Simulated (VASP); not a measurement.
```yaml
crystal:
  lattice:
    - [3.77750, 0.00000, 0.00000]
    - [0.00000, 3.77750, 0.00000]
    - [0.00000, 0.00000, 3.77750]
  atoms:
    - { symbol: Cu, position: [0.00000, 0.50000, 0.50000] }
    - { symbol: Cu, position: [0.50000, 0.00000, 0.50000] }
    - { symbol: Cu, position: [0.50000, 0.50000, 0.00000] }
    - { symbol: Au, position: [0.00000, 0.00000, 0.00000] }
```

Calculation: PBE GGA, VASP's PBE PAW potentials (set 64) (plane waves; VASP). Run with 480 eV cut-off, 12×12×12 Γ-centred mesh, first-order Methfessel-Paxton smearing of 0.10 eV, potentials Cu Au.

Each row applies one change to this cell, which was relaxed at other settings and keeps the small stress of the first row; at a fixed cut-off the stress holds a Pulay part, so it need not integrate to ΔE exactly. Stress is in GPa, positive when the cell is compressed.

| change | ΔE (meV/atom) | σxx | σyy | σzz | largest shear component, with its sign (GPa) |
|---|---|---|---|---|---|
| none | 0.0 | 0.44 | 0.44 | 0.44 | 0.00 |
| uniaxial strain of +0.5 % along z | -0.1 | -0.27 | -0.27 | -0.49 | 0.00 |
| uniaxial strain of -0.5 % along z | 0.4 | 1.05 | 1.05 | 1.24 | 0.00 |
| uniaxial strain of +1.0 % along z | 0.2 | -0.84 | -0.84 | -1.32 | 0.00 |
| uniaxial strain of -1.0 % along z | 1.3 | 1.74 | 1.74 | 2.13 | 0.00 |
| uniaxial strain of +1.5 % along z | 0.8 | -1.41 | -1.41 | -2.14 | 0.00 |
| uniaxial strain of -1.5 % along z | (withheld) | (withheld) | (withheld) | (withheld) | (withheld) |
| uniaxial strain of +2.0 % along z | 1.7 | -1.94 | -1.94 | -2.94 | 0.00 |
| uniaxial strain of -2.0 % along z | 4.1 | 3.12 | 3.12 | 4.20 | 0.00 |
| uniaxial strain of +2.5 % along z | (withheld) | (withheld) | (withheld) | (withheld) | (withheld) |
| uniaxial strain of -2.5 % along z | 6.3 | 3.80 | 3.80 | 5.30 | 0.00 |
| uniaxial strain of +3.0 % along z | 4.6 | -2.97 | -2.97 | -4.55 | 0.00 |
| uniaxial strain of -3.0 % along z | 9.0 | 4.56 | 4.56 | 6.39 | 0.00 |

Q: Some entries are withheld; supply them.

A: 
- uniaxial strain of +2.5 % along z, ΔE (meV/atom): 3.0
- uniaxial strain of +2.5 % along z, σxx: -2.46
- uniaxial strain of +2.5 % along z, σyy: -2.46
- uniaxial strain of +2.5 % along z, σzz: -3.75
- uniaxial strain of +2.5 % along z, largest shear component, with its sign (GPa): 0.00
- uniaxial strain of -1.5 % along z, ΔE (meV/atom): 2.5
- uniaxial strain of -1.5 % along z, σxx: 2.43
- uniaxial strain of -1.5 % along z, σyy: 2.43
- uniaxial strain of -1.5 % along z, σzz: 3.11
- uniaxial strain of -1.5 % along z, largest shear component, with its sign (GPa): 0.00

Failed runs are left out, and for metals the shear rows, which the mesh's noise covers.

The compound is Cu3Au in the L1_2 structure.
